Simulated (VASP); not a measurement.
These are PBEsol GGA, VASP's PBE PAW potentials (set 64) (plane waves; VASP 6.6.1) values and carry that method's errors.

Input for VASP

INCAR:
```
ALGO  =  Normal
EDIFF  =  1E-6
ENCUT  =  300
GGA  =  PS
ISIF  =  2
ISMEAR  =  0
LASPH  =  T
LCHARG  =  F
LREAL  =  F
LWAVE  =  F
NELM  =  100
PREC  =  Accurate
SIGMA  =  0.01
SYSTEM  =  H2
```

File KPOINTS:
```
Automatic
0
Gamma
  5 5 4
0 0 0
```

**POSCAR**
```
H2
1
    3.8401300000     0.0000000000     0.0000000000
   -1.9200650000     3.3256500000     0.0000000000
    0.0000000000     0.0000000000     5.0466600000
H
4
Direct
  0.3380440000   0.6766430000   0.1711040000
  0.6662910000   0.3263040000   0.8217410000
  0.6664710000   0.3352820000   0.6713370000
  0.3291930000   0.6617710000   0.3358170000
```

POTCAR, in this order: H (PBE.64 set). Program: vasp_std.

Output of the run:

OUTCAR:
```
 ion  position               nearest neighbor table
   1  0.338  0.677  0.171-   4 0.83
   2  0.666  0.326  0.822-   3 0.76
   3  0.666  0.335  0.671-   2 0.76
   4  0.329  0.662  0.336-   1 0.83
  LATTYP: Found a hexagonal cell.
 ALAT       =     3.8401300000
 C/A-ratio  =     1.3141898842
 Subroutine PRICEL returns:
 Original cell was already a primitive cell.
 Subroutine GETGRP returns: Found  1 space group operations
The static configuration has the point symmetry C_1 .
The dynamic configuration has the point symmetry C_1 .
 Subroutine INISYM returns: Found  1 space group operations
 Subroutine IBZKPT returns following result:
 Found     51 irreducible k-points:

 Following reciprocal coordinates:
            Coordinates               Weight
  0.000000  0.000000  0.000000      1.000000
  0.200000 -0.000000  0.000000      2.000000
  0.000000  0.200000  0.000000      2.000000
 -0.200000  0.200000  0.000000      2.000000
  0.400000 -0.000000  0.000000      2.000000
  0.000000  0.400000  0.000000      2.000000
 -0.400000  0.400000  0.000000      2.000000
  0.200000  0.200000  0.000000      2.000000
 -0.200000  0.400000  0.000000      2.000000
 -0.400000  0.200000  0.000000      2.000000
  0.400000  0.200000  0.000000      2.000000
 -0.200000 -0.400000  0.000000      2.000000
  0.400000  0.400000  0.000000      2.000000
  0.000000  0.000000  0.250000      2.000000
  0.200000 -0.000000  0.250000      2.000000
  0.000000  0.200000  0.250000      2.000000
 -0.200000  0.200000  0.250000      2.000000
 -0.200000  0.000000  0.250000      2.000000
  0.000000 -0.200000  0.250000      2.000000
  0.200000 -0.200000  0.250000      2.000000
  0.400000 -0.000000  0.250000      2.000000
...
```

### OSZICAR
```
       N       E                     dE             d eps       ncg     rms          rms(c)
DAV:   1    -0.507020498389E+01   -0.50702E+01   -0.12535E+03   618   0.303E+02
DAV:   2    -0.135756114033E+02   -0.85054E+01   -0.85054E+01   822   0.586E+01
DAV:   3    -0.138095642758E+02   -0.23395E+00   -0.23395E+00   798   0.110E+01
DAV:   4    -0.138100850383E+02   -0.52076E-03   -0.52076E-03   936   0.552E-01
DAV:   5    -0.138100857087E+02   -0.67044E-06   -0.67044E-06   774   0.128E-02    0.556E+00
DAV:   6    -0.131797163585E+02    0.63037E+00   -0.35002E-01   744   0.330E+00    0.306E+00
DAV:   7    -0.128931989259E+02    0.28652E+00   -0.67653E-01   750   0.478E+00    0.340E-01
DAV:   8    -0.129044226632E+02   -0.11224E-01   -0.11883E-02   720   0.677E-01    0.146E-01
DAV:   9    -0.129040544991E+02    0.36816E-03   -0.13476E-03   912   0.247E-01    0.223E-02
DAV:  10    -0.129041400326E+02   -0.85533E-04   -0.47501E-05   696   0.605E-02    0.517E-03
DAV:  11    -0.129041534013E+02   -0.13369E-04   -0.91697E-06   792   0.267E-02    0.209E-03
DAV:  12    -0.129041535128E+02   -0.11153E-06   -0.27635E-07   924   0.463E-03
   1 F= -.12904154E+02 E0= -.12904154E+02  d E =-.831835E-22
```

### OUTCAR
```
------------------------ aborting loop because EDIFF is reached ----------------------------------------
  FORCE on cell =-STRESS in cart. coord.  units (eV):
  Direction    XX          YY          ZZ          XY          YZ          ZX
  --------------------------------------------------------------------------------------
  Total       -0.6311979     -0.6361732     -2.2419173     -0.0003981      0.0964589      0.0100850
  in kB      -15.6909627    -15.8146455    -55.7318740     -0.0098963      2.3978746      0.2507043
  external PRESSURE =     -29.0791607 kB  Pullay stress =       0.0000000 kB
  volume of cell :       64.45
      direct lattice vectors                 reciprocal lattice vectors
     3.840130000  0.000000000  0.000000000     0.260407851  0.150346549  0.000000000
    -1.920065000  3.325650000  0.000000000     0.000000000  0.300693098  0.000000000
     0.000000000  0.000000000  5.046660000     0.000000000  0.000000000  0.198150856
 POSITION                                       TOTAL-FORCE (eV/Angst)
 -----------------------------------------------------------------------------------
     -0.00107      2.25028      0.86350        -0.011462     -0.109669      1.828387
      1.93212      1.08517      4.14705         0.000563      0.000763      0.027994
      1.91557      1.11503      3.38801        -0.000694     -0.000257     -0.025933
     -0.00650      2.20082      1.69475         0.011593      0.109163     -1.830448
 -----------------------------------------------------------------------------------
    total drift:                               -0.000031      0.000011     -0.001041
  FREE ENERGIE OF THE ION-ELECTRON SYSTEM (eV)
  ---------------------------------------------------
  free  energy   TOTEN  =       -12.9041535128 eV

  energy  without entropy=      -12.9041535128  energy(sigma->0) =      -12.90415351
```
(Selected blocks of OUTCAR.)

At this cut-off the stress carries a Pulay error, which pulls relaxed volumes low.

The structure comes from a computed database's H2 entry (P6_3/mmc); how it stands against other phases isn't given here. The cell was not relaxed at this level, atoms are displaced from their ideal sites.
